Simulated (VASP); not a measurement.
```
CELL_PARAMETERS angstrom
      0.00000     1.91154     1.91154
      1.88287     0.00000     1.91154
      1.88287     1.91154     0.00000
ATOMIC_POSITIONS crystal
  Rh 0.00000 0.00000 0.00000
```

Level of theory: PBE GGA, VASP's PBE PAW potentials (set 64) (plane waves; VASP). Settings: 480 eV cut-off, 16×16×16 Γ-centred mesh, first-order Methfessel-Paxton smearing of 0.10 eV, potentials Rh_pv.

**Question.** Give the stress tensor in GPa (positive for a compressed cell).

**Answer.** 
```
8.08  0.00  0.00
0.00  4.48  0.00
0.00  0.00  4.48
```
The pressure is its mean diagonal, 5.68 GPa.

The compound is Rh in the fcc structure. This cell was strained or had an atom moved on purpose.
